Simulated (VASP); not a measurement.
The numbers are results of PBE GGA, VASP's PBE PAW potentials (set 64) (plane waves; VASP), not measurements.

VASP ran on this input.

### POSCAR
```
P
1.0
  1.6550000000  -5.2400000000   0.0000000000
  1.6550000000   5.2400000000   0.0000000000
  0.0000000000   0.0000000000   4.3800000000
P
4
Cart
  1.6511223350   4.1903598800   4.0201260600
  1.6508376750   1.0750855600   1.8009640200
  1.6294898300  -1.0735292800   2.5628212200
  1.6885501600  -4.1919161600   0.3760930800
```

### KPOINTS
```
Automatic
0
Gamma
 5 5 4
```

**INCAR**
```
ENCUT=300   ! plane-wave cut-off (eV)
SYSTEM=P
EDIFF=1E-6   ! SCF stop (eV)
LREAL=F
ISIF=2
NELM=100
SIGMA=0.02
LWAVE=F
ISMEAR=-1   ! Fermi-Dirac
ALGO=Normal   ! blocked Davidson
GGA=PE
LCHARG=F
LASPH=T
PREC=Accurate
```

POTCAR, in this order: P (PBE.64 set). Program: vasp_std.

Output of the run:

**OSZICAR**
```
       N       E                     dE             d eps       ncg     rms          rms(c)
DAV:   1     0.461323498035E+02    0.46132E+02   -0.61722E+03  1436   0.778E+02
DAV:   2    -0.185183463919E+02   -0.64651E+02   -0.62476E+02  1890   0.148E+02
DAV:   3    -0.215020433397E+02   -0.29837E+01   -0.29703E+01  1920   0.351E+01
DAV:   4    -0.215407825418E+02   -0.38739E-01   -0.38724E-01  1832   0.464E+00
DAV:   5    -0.215415801279E+02   -0.79759E-03   -0.79726E-03  1950   0.570E-01    0.108E+01
DAV:   6    -0.214228185327E+02    0.11876E+00   -0.76788E-02  1728   0.168E+00    0.639E+00
DAV:   7    -0.213743242655E+02    0.48494E-01   -0.12819E-01  1866   0.224E+00    0.311E-01
DAV:   8    -0.213741509581E+02    0.17331E-03   -0.10592E-02  1722   0.717E-01    0.162E-01
DAV:   9    -0.213742251442E+02   -0.74186E-04   -0.52435E-04  1962   0.159E-01    0.758E-02
DAV:  10    -0.213742439350E+02   -0.18791E-04   -0.72035E-05  1742   0.531E-02    0.283E-02
DAV:  11    -0.213742551411E+02   -0.11206E-04   -0.13594E-05  1842   0.303E-02    0.793E-03
DAV:  12    -0.213742560120E+02   -0.87090E-06   -0.11516E-06  1230   0.818E-03
   1 F= -.21374256E+02 E0= -.21374208E+02  d E =-.962099E-04
```

OUTCAR:
```
------------------------ aborting loop because EDIFF is reached ----------------------------------------
  FORCE on cell =-STRESS in cart. coord.  units (eV):
  Direction    XX          YY          ZZ          XY          YZ          ZX
  --------------------------------------------------------------------------------------
  Total        1.7790520      0.8430267      1.8536950     -0.2406291      0.1644237      0.2689864
  in kB       37.5202595     17.7794574     39.0944818     -5.0748743      3.4677009      5.6729321
  external PRESSURE =      31.4647329 kB  Pullay stress =       0.0000000 kB
  volume of cell :       75.97
      direct lattice vectors                 reciprocal lattice vectors
     1.655000000 -5.240000000  0.000000000     0.302114804 -0.095419847  0.000000000
     1.655000000  5.240000000  0.000000000     0.302114804  0.095419847  0.000000000
     0.000000000  0.000000000  4.380000000     0.000000000  0.000000000  0.228310502
 POSITION                                       TOTAL-FORCE (eV/Angst)
 -----------------------------------------------------------------------------------
      1.65112      4.19036      4.02013        -0.179253     -0.266680      0.293006
      1.65084      1.07509      1.80096         0.398838     -0.215118      0.771976
      1.62949     -1.07353      2.56282         0.299082      0.217892     -0.343949
      1.68855     -4.19192      0.37609        -0.518667      0.263906     -0.721033
 -----------------------------------------------------------------------------------
    total drift:                                0.000045     -0.000012     -0.000186
  FREE ENERGIE OF THE ION-ELECTRON SYSTEM (eV)
  ---------------------------------------------------
  free  energy   TOTEN  =       -21.3742560120 eV

  energy  without entropy=      -21.3741598021  energy(sigma->0) =      -21.37420791
```
(Selected blocks of OUTCAR.)

OUTCAR:
```
 val. band max:        6.7778678934   @ k =  -0.4000   0.4000   0.0000

 cond. band min:       6.9589682911   @ k =  -0.4000   0.4000   0.0000


 Fermi energy:         6.8682346617

 k-point     1 :       0.0000    0.0000    0.0000
  band No.  band energies     occupation
      1      -9.3338      2.00000
      2      -6.3917      2.00000
      3      -2.8846      2.00000
      4      -0.3925      2.00000
      5       1.7694      2.00000
      6       2.0076      2.00000
      7       2.4010      2.00000
      8       3.7846      2.00000
      9       3.8569      2.00000
     10       5.3300      2.00000
     11       7.2107      0.00000
     12       7.5722      0.00000
     13       8.3776      0.00000
     14       9.7509      0.00000

 k-point     2 :       0.2000    0.0000    0.0000
  band No.  band energies     occupation
      1      -8.8378      2.00000
      2      -5.9508      2.00000
      3      -3.3049      2.00000
      4       0.0629      2.00000
      5       0.4277      2.00000
      6       0.9554      2.00000
      7       2.1473      2.00000
      8       3.2507      2.00000
      9       3.9683      2.00000
     10       5.5152      2.00000
     11       7.5700      0.00000
     12       8.2142      0.00000
     13       9.8228      0.00000
     14      10.0862      0.00000

 k-point     3 :       0.0000    0.2000    0.0000
  band No.  band energies     occupation
      1      -8.8375      2.00000
      2      -5.9516      2.00000
      3      -3.3024      2.00000
      4       0.0625      2.00000
      5       0.3974      2.00000
      6       0.9757      2.00000
      7       2.1510      2.00000
      8       3.2640      2.00000
      9       3.9638      2.00000
     10       5.5282      2.00000
     11       7.6209      0.00000
     12       8.1578      0.00000
     13       9.7930      0.00000
     14      10.0753      0.00000

 k-point     4 :       0.4000    0.0000    0.0000
  band No.  band energies     occupation
...
```

The structure is black phosphorus. The cell was not relaxed at this level, atoms are displaced from their ideal sites. The band edges are those of the 5×5×4 mesh, which misses the zone-boundary point (-0.5, 0.5, 0) where black phosphorus has its smallest gap, so they don't give the converged gap. The zero printed as Pullay stress is an input setting, not an estimate of the stress error from the finite cut-off.
